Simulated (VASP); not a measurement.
# La (P6/mmm) in VASP: a series of runs

Runs on La. Level: PBE. Tasks: relaxation of cell and atoms.

Program: VASP 6.6.1. These are calculated values, not measurements. Logs are shortened: lines on timing, memory, paths and dates and some standing lists are left out, and cuts for length are marked.

## 1. The cell of the first run

The structure is hexagonal, space group P6/mmm (No. 191). Conventional cell: a = 5.333 Å, b = 5.333 Å, c = 3.187 Å, α = 90.00°, β = 90.00°, γ = 120.00°. Within 4.2 Å of La (site symmetry 6/mmm) lie 14 La at 3.19 to 3.47 Å. La (site symmetry -6m2) has 11 La at 3.08 to 3.47 Å within 4.1 Å.

This isn't the form of La at room conditions, which is double hcp.

## 2. Relaxation of cell and atoms, PBE, target pressure 15 GPa, at which the enthalpy is minimised

INCAR

```
SYSTEM = La
  PREC = Accurate
  ENCUT = 600
  EDIFF = 1E-6
  ISMEAR = -1
  SIGMA = 0.1
  LREAL = .FALSE.
  LASPH = .TRUE.
  NELM = 100
  ALGO = Normal
  ISIF = 3
  LWAVE = .FALSE.
  LCHARG = .FALSE.
  GGA = PE
  IBRION = 2
  NSW = 32
  EDIFFG = -0.005
  PSTRESS = 150.0
```

KPOINTS

```
regular mesh
0
G
  7 7 10
  0 0 0
```

POSCAR

```
La
1.0
    5.3325495257      0.0000000000      0.0000000000
   -2.6662747628      4.6181233562      0.0000000000
    0.0000000000      0.0000000000      3.1873419634
La
3
Direct
    0.0000000000      0.0000000000      0.0000000000
    0.3333333333      0.6666666667      0.5000000000
    0.6666666667      0.3333333333      0.5000000000
```

Potentials or basis: VASP PAW PBE potentials, release 64 (La).

Started as:

```
> cat potpaw_PBE.64/La/POTCAR > POTCAR
> mpirun -np 1 vasp_std > vasp.out
```

OUTCAR:

```text
SYSTEM = La
   PREC = Accurate
   ENCUT = 600
   EDIFF = 1E-6
   ISMEAR = -1
   LREAL = .FALSE.
   LASPH = .TRUE.
   NELM = 100
   ISIF = 3
   GGA = PE
   IBRION = 2
   NSW = 32
   EDIFFG = -0.005
   PSTRESS = 150.0

 ion  position               nearest neighbor table
   1  0.000  0.000  0.000-   2 3.47   3 3.47   2 3.47   3 3.47   2 3.47   2 3.47   3 3.47   3 3.47
                             3 3.47   3 3.47   2 3.47   2 3.47
   2  0.333  0.667  0.500-   3 3.08   3 3.08   3 3.08   1 3.47   1 3.47   1 3.47   1 3.47   1 3.47
                             1 3.47
   3  0.667  0.333  0.500-   2 3.08   2 3.08   2 3.08   1 3.47   1 3.47   1 3.47   1 3.47   1 3.47
                             1 3.47

  LATTYP: Found a hexagonal cell.
 ALAT       =     5.3325495257
 C/A-ratio  =     0.5977144606

  Lattice vectors:

 A1 = (   5.3325495257,   0.0000000000,   0.0000000000)
 A2 = (  -2.6662747628,   4.6181233562,   0.0000000000)
 A3 = (   0.0000000000,   0.0000000000,   3.1873419634)

Analysis of symmetry for initial positions (statically):
=====================================================================
 Subroutine PRICEL returns:
 Original cell was already a primitive cell.

 Routine SETGRP: Setting up the symmetry group for a
 hexagonal supercell.

 Subroutine GETGRP returns: Found 24 space group operations
 (whereof 24 operations were pure point group operations)
 out of a pool of 24 trial point group operations.

The static configuration has the point symmetry D_6h.

Analysis of symmetry for dynamics (positions and initial velocities):
=====================================================================
 Subroutine PRICEL returns:
 Original cell was already a primitive cell.

 Routine SETGRP: Setting up the symmetry group for a
 hexagonal supercell.

 Subroutine GETGRP returns: Found 24 space group operations
 (whereof 24 operations were pure point group operations)
 out of a pool of 24 trial point group operations.

The dynamic configuration has the point symmetry D_6h.

 Subroutine INISYM returns: Found 24 space group operations
 (whereof 24 operations are pure point group operations),
 and found     1 'primitive' translations

----------------------------------------------------------------------------------------

                                     Primitive cell

  volume of cell :      78.4927

  direct lattice vectors                    reciprocal lattice vectors
[... 89 lines left out ...]
   EDIFF  = 0.1E-05   stopping-criterion for ELM
   LREAL  =      F    real-space projection
   EDIFFG = -.5E-02   stopping-criterion for IOM
   NSW    =     32    number of steps for IOM
   IBRION =      2    ionic relax: 0-MD 1-quasi-New 2-CG
   NFREE  =      1    steps in history (QN), initial steepest desc. (CG)
   ISIF   =      3    stress and relaxation
   ISYM   =      2    0-nonsym 1-usesym 2-fastsym
   POTIM  = 0.5000    time-step for ionic-motion
   TEBEG  =    0.0;   TEEND  =   0.0 temperature during run
   PSTRESS=  150.0 pullay stress
   NELECT =      33.0000    total number of electrons
   NUPDOWN=      -1.0000    fix difference up-down
   EMIN   =  10.00;   EMAX   =-10.00  energy-range for DOS
   EFERMI =   0.00;   METHOD = LEGACY
   ISMEAR =    -1;   SIGMA  =   0.10  broadening in eV -4-tet -1-fermi 0-gaus
   EFERMI_NEDOS =   21; number of points for ismear=-14 and -15
   IALGO  =     38    algorithm
   IMIX   =      4    mixing-type and parameters
     AMIX     =   0.40;   BMIX     =  1.00
     AMIX_MAG =   1.60;   BMIX_MAG =  1.00
  volume/ion in A,a.u.               =      26.16       176.56
  Fermi-wavevector in a.u.,A,eV,Ry     =   1.226412  2.317583 20.464343  1.504087
  Thomas-Fermi vector in A             =   2.361414
   LORBIT       =      0    0 simple, 1 ext, 2 COOP (PROOUT), +10 PAW based schemes
   GGA     = PE    functional components
   LHFCALC =     F    Hartree Fock is set to
   AEXX    =    0.0000 exact exchange contribution
   IVDW    =     0    specifies the selected vdW correction
   LEPSILON=     F    determine dielectric tensor
   LRPA    =     F    only Hartree local field effects (RPA)
 conjugate gradient relaxation of ions
 non-spin polarized calculation
  energy-cutoff  :      600.00
  volume of cell :       78.49
 maximum number of plane-waves:      2659
 NGX is ok and might be reduce to    48
   NGX = 21   NGY = 21   NGZ = 13

--------------------------------------- Ionic step        1  -------------------------------------------

 number of electron      32.9999999 magnetization

 Free energy of the ion-electron system (eV)
  ---------------------------------------------------
  ext. energy  EPLUGINS =         0.00000000
  ---------------------------------------------------
  free energy    TOTEN  =       -13.38610639 eV

  energy without entropy =      -13.25462659  energy(sigma->0) =      -13.32036649

------------------------ aborting loop because EDIFF is reached ----------------------------------------

  FORCE on cell =-STRESS in cart. coord.  units (eV):
  Direction    XX          YY          ZZ          XY          YZ          ZX
  --------------------------------------------------------------------------------------
  -------------------------------------------------------------------------------------
  Total        7.4043107      7.4043107      7.3708192      0.0000000      0.0000000     -0.0000000
  in kB      151.1353752    151.1353752    150.4517537      0.0000000      0.0000000     -0.0000000
  external PRESSURE =       0.9075014 kB  Pullay stress =     150.0000000 kB
[... 221 lines left out ...]
--------------------------------------- Ionic step        7  -------------------------------------------

 number of electron      32.9999999 magnetization

 Free energy of the ion-electron system (eV)
  ---------------------------------------------------
  ext. energy  EPLUGINS =         0.00000000
  ---------------------------------------------------
  free energy    TOTEN  =       -13.39545728 eV

  energy without entropy =      -13.26403961  energy(sigma->0) =      -13.32974845

 E-fermi :  11.7738     XC(G=0): -11.0739

 val. band max:       11.7719475363   @ k =   0.2857   0.2857   0.4000
 cond. band min:      11.7750999851   @ k =   0.2857   0.2857   0.0000
 fundamental gap:      0.0031524488
 Fermi energy:        11.7738103023

 k-point     1 :       0.0000    0.0000    0.0000
  band No.  band energies     occupation
      1     -21.0769      2.00000
      2     -20.2804      2.00000
      3     -20.1369      2.00000
      4      -5.6255      2.00000
      5      -5.6255      2.00000
      6      -5.1146      2.00000
[... 541 lines left out ...]
     19      12.9966      0.00001
     20      13.0617      0.00001

 [... further k-points ...]
[... 5 lines left out ...]
  --------------------------------------------------------------------------------------
  -------------------------------------------------------------------------------------
  Total        7.3662101      7.3662101      7.3463963      0.0000000      0.0000000      0.0000000
  in kB      150.1673704    150.1673704    149.7634468      0.0000000      0.0000000      0.0000000
  external PRESSURE =       0.0327292 kB  Pullay stress =     150.0000000 kB
[... 22 lines left out ...]
  energy  without entropy=      -13.2640396076  energy(sigma->0) =      -13.32974845

  enthalpy is  TOTEN    =        -6.0374572428 eV   P V=        7.3580000418

 reached required accuracy - stopping structural energy minimisation
```

OSZICAR:

```text
N       E                     dE             d eps       ncg     rms          rms(c)
DAV:   1     0.417553533864E+03    0.41755E+03   -0.11871E+04  1936   0.266E+03
DAV:   2     0.577748313402E+02   -0.35978E+03   -0.35552E+03  3344   0.461E+02
DAV:   3    -0.516470598805E+01   -0.62940E+02   -0.61820E+02  3240   0.289E+02
[... 42 lines left out ...]
DAV:   4    -0.133945774562E+02    0.74983E-06   -0.25989E-06  2112   0.224E-02
   6 F= -.60374564E+01 E0= -.59717431E+01  d E =-.372469E-04
       N       E                     dE             d eps       ncg     rms          rms(c)
DAV:   1    -0.133954600478E+02   -0.88184E-03   -0.98178E-05  2920   0.122E-01    0.903E-03
DAV:   2    -0.133954577021E+02    0.23457E-05   -0.61175E-06  2340   0.382E-02    0.389E-03
DAV:   3    -0.133954572845E+02    0.41753E-06   -0.52978E-06  2436   0.305E-02
   7 F= -.60374572E+01 E0= -.59717484E+01  d E =-.380918E-04
```

CONTCAR:

```text
La
   1.00000000000000
     5.3353666408169751    0.0000000000040601   -0.0000000000000000
    -2.6676833203549450    4.6205630494553809    0.0000000000000000
     0.0000000000000000    0.0000000000000000    3.1880119416610753
  La
     3
Direct
     0.0000000000000000    0.0000000000000000    0.0000000000000000
     0.3333333332999970    0.6666666667000030    0.5000000000000000
     0.6666666667000030    0.3333333332999970    0.5000000000000000

  0.00000000E+00  0.00000000E+00  0.00000000E+00
  0.00000000E+00  0.00000000E+00  0.00000000E+00
  0.00000000E+00  0.00000000E+00  0.00000000E+00
```

Wall time 4 min (1 thread of Intel Xeon 6975P-C (Granite Rapids), shared host); peak memory 0.3 GiB.

What came out:

```
Free energy                                                : -13.3955 eV
Relaxed volume                                             : 26.20 Å³/atom
Relaxed cell                                               : a = 5.335 Å, b = 5.335 Å, c = 3.188 Å, α = 90.00°, β = 90.00°, γ = 120.00°
Space group after relaxing (to 0.1 Å)                      : P6/mmm (No. 191)
Energy change on relaxing (the run minimises the enthalpy) : -3.1 meV/atom
Ionic steps                                                : 7
Pressure after relaxing                                    : 15.0 GPa
Band gap on the k mesh                                     : zero (an odd number of electrons rules out a gap without spin polarisation)
```

Step by step:
```tsv
step	energy change (eV)	largest force (eV/Å)	pressure (GPa)	volume (Å³)
1	0.0000	0.0000	15.09	78.49
2	-0.0158	0.0000	14.93	78.66
3	-0.0111	0.0000	14.99	78.61
4	-0.0106	0.0000	14.96	78.61
5	-0.0053	0.0000	15.04	78.55
6	-0.0085	0.0000	15.02	78.58
7	-0.0094	0.0000	15.00	78.59
```

Final structure:
```
La
1.0
     5.33537    0.00000    0.00000
    -2.66768    4.62056    0.00000
     0.00000    0.00000    3.18801
La
3
Direct
  0.00000 0.00000 0.00000
  0.33333 0.66667 0.50000
  0.66667 0.33333 0.50000
```

Caveat: the cell is relaxed towards a set pressure, so the run minimises the enthalpy, not the energy; the highest band is partly filled, so the run has too few bands; spin-orbit coupling is left out, which moves the levels of the heavy elements.

## 3. Relaxation of cell and atoms, PBE, target pressure 15 GPa, at which the enthalpy is minimised

This run uses another cell than the first one, of 26.29 Å³/atom.

INCAR

```
SYSTEM = La
PREC = Accurate
ENCUT = 600
EDIFF = 1E-6
ISMEAR = -1
SIGMA = 0.1
LREAL = .FALSE.
LASPH = .TRUE.
NELM = 60
ALGO = Normal
ISIF = 3
LWAVE = .FALSE.
LCHARG = .FALSE.
GGA = PE
IBRION = 2
NSW = 60
EDIFFG = -0.005
PSTRESS = 150.0
```

KPOINTS is that of step 2.

POSCAR

```
La
1.0
    5.2763914066      0.0000000000      0.0000000000
   -2.6381957033      4.5694889984      0.0000000000
    0.0000000000      0.0000000000      3.2713626721
La
3
Direct
    0.0000000000      0.0000000000      0.0000000000
    0.3333333333      0.6666666667      0.5000000000
    0.6666666667      0.3333333333      0.5000000000
```

Potentials or basis: VASP PAW PBE potentials, release 64 (La).

Started as:

```
> cat potpaw_PBE.64/La/POTCAR > POTCAR
> mpirun -np 1 vasp_std > vasp.out
```

OUTCAR:

```text
SYSTEM = La
   PREC = Accurate
   ENCUT = 600
   EDIFF = 1E-6
   ISMEAR = -1
   LREAL = .FALSE.
   LASPH = .TRUE.
   NELM = 60
   ISIF = 3
   GGA = PE
   IBRION = 2
   NSW = 60
   EDIFFG = -0.005
   PSTRESS = 150.0

 ion  position               nearest neighbor table
   1  0.000  0.000  0.000-   2 3.46   3 3.46   2 3.46   3 3.46   2 3.46   2 3.46   3 3.46   3 3.46
                             3 3.46   3 3.46   2 3.46   2 3.46
   2  0.333  0.667  0.500-   3 3.05   3 3.05   3 3.05   1 3.46   1 3.46   1 3.46   1 3.46   1 3.46
                             1 3.46
   3  0.667  0.333  0.500-   2 3.05   2 3.05   2 3.05   1 3.46   1 3.46   1 3.46   1 3.46   1 3.46
                             1 3.46

  LATTYP: Found a hexagonal cell.
 ALAT       =     5.2763914066
 C/A-ratio  =     0.6200000000

  Lattice vectors:

 A1 = (   5.2763914066,   0.0000000000,   0.0000000000)
 A2 = (  -2.6381957033,   4.5694889984,   0.0000000000)
 A3 = (   0.0000000000,   0.0000000000,   3.2713626721)

Analysis of symmetry for initial positions (statically):
=====================================================================
 Subroutine PRICEL returns:
 Original cell was already a primitive cell.

[... 170 lines left out ...]
  free energy    TOTEN  =       -13.40447516 eV

  energy without entropy =      -13.27070199  energy(sigma->0) =      -13.33758857

------------------------ aborting loop because EDIFF is reached ----------------------------------------

  FORCE on cell =-STRESS in cart. coord.  units (eV):
  Direction    XX          YY          ZZ          XY          YZ          ZX
  --------------------------------------------------------------------------------------
  -------------------------------------------------------------------------------------
  Total        7.7786729      7.7786729      6.3576424      0.0000000     -0.0000000      0.0000000
  in kB      158.0093403    158.0093403    129.1437347      0.0000000     -0.0000000      0.0000000
  external PRESSURE =      -1.6125283 kB  Pullay stress =     150.0000000 kB
[... 182 lines left out ...]
--------------------------------------- Ionic step        6  -------------------------------------------

 number of electron      33.0000000 magnetization

 Free energy of the ion-electron system (eV)
  ---------------------------------------------------
  ext. energy  EPLUGINS =         0.00000000
  ---------------------------------------------------
  free energy    TOTEN  =       -13.39654386 eV

  energy without entropy =      -13.26517312  energy(sigma->0) =      -13.33085849

 E-fermi :  11.7717     XC(G=0): -11.0732

 val. band max:       11.7703780623   @ k =   0.2857   0.2857   0.4000
 cond. band min:      11.7719141942   @ k =   0.2857   0.2857   0.0000
 fundamental gap:      0.0015361319
 Fermi energy:        11.7717448137

 k-point     1 :       0.0000    0.0000    0.0000
  band No.  band energies     occupation
      1     -21.0788      2.00000
      2     -20.2833      2.00000
      3     -20.1405      2.00000
      4      -5.6265      2.00000
      5      -5.6265      2.00000
      6      -5.1167      2.00000
[... 541 lines left out ...]
     19      12.9963      0.00001
     20      13.0605      0.00001

 [... further k-points ...]
[... 5 lines left out ...]
  --------------------------------------------------------------------------------------
  -------------------------------------------------------------------------------------
  Total        7.3610094      7.3610094      7.3560756      0.0000000      0.0000000      0.0000000
  in kB      150.0405643    150.0405643    149.9399984      0.0000000      0.0000000      0.0000000
  external PRESSURE =       0.0070423 kB  Pullay stress =     150.0000000 kB
[... 22 lines left out ...]
  energy  without entropy=      -13.2651731220  energy(sigma->0) =      -13.33085849

  enthalpy is  TOTEN    =        -6.0375245393 eV   P V=        7.3590193159

 reached required accuracy - stopping structural energy minimisation
```

CONTCAR:

```text
La
   1.00000000000000
     5.3365213797318178    0.0000000000000000    0.0000000000000000
    -2.6682606898659089    4.6215630826447933   -0.0000000000000000
     0.0000000000000000   -0.0000000000000000    3.1870738515062524
  La
     3
Direct
     0.0000000000000000    0.0000000000000000    0.0000000000000000
     0.3333333332999970    0.6666666667000030    0.5000000000000000
     0.6666666667000030    0.3333333332999970    0.5000000000000000

  0.00000000E+00  0.00000000E+00  0.00000000E+00
  0.00000000E+00  0.00000000E+00  0.00000000E+00
  0.00000000E+00  0.00000000E+00  0.00000000E+00
```

Run time: 4.7 min. Hardware: 1 thread of Intel Xeon 6975P-C (Granite Rapids), shared host; peak memory 0.27 GiB.

Results:

```
Free energy                                                : -13.3965 eV
Relaxed volume                                             : 26.20 Å³/atom
Relaxed cell                                               : a = 5.337 Å, b = 5.337 Å, c = 3.187 Å, α = 90.00°, β = 90.00°, γ = 120.00°
Space group after relaxing (to 0.1 Å)                      : P6/mmm (No. 191)
Energy change on relaxing (the run minimises the enthalpy) : +2.6 meV/atom
Ionic steps                                                : 6
Pressure after relaxing                                    : 15.0 GPa
Band gap on the k mesh                                     : zero (an odd number of electrons rules out a gap without spin polarisation)
```

Step by step:
```tsv
step	energy change (eV)	largest force (eV/Å)	pressure (GPa)	volume (Å³)
1	0.0000	0.0000	14.84	78.87
2	0.0146	0.0000	15.04	78.56
3	0.0325	0.0000	15.22	78.34
4	0.0311	0.0000	15.21	78.36
5	-0.0083	0.0000	14.84	78.78
6	0.0079	0.0000	15.00	78.60
```

Final structure:
```cif
data_structure
_symmetry_space_group_name_H-M 'P 1'
_symmetry_Int_Tables_number 1
_cell_length_a 5.3365
_cell_length_b 5.3365
_cell_length_c 3.1871
_cell_angle_alpha 90.000
_cell_angle_beta 90.000
_cell_angle_gamma 120.000
_cell_volume 78.60
loop_
_atom_site_label
_atom_site_type_symbol
_atom_site_fract_x
_atom_site_fract_y
_atom_site_fract_z
_atom_site_occupancy
La1 La 0.00000 0.00000 0.00000 1
La2 La 0.33333 0.66667 0.50000 1
La3 La 0.66667 0.33333 0.50000 1
```

Caveat: the cell is relaxed towards a set pressure, so the run minimises the enthalpy, not the energy; the highest band is partly filled, so the run has too few bands; spin-orbit coupling is left out, which moves the levels of the heavy elements.
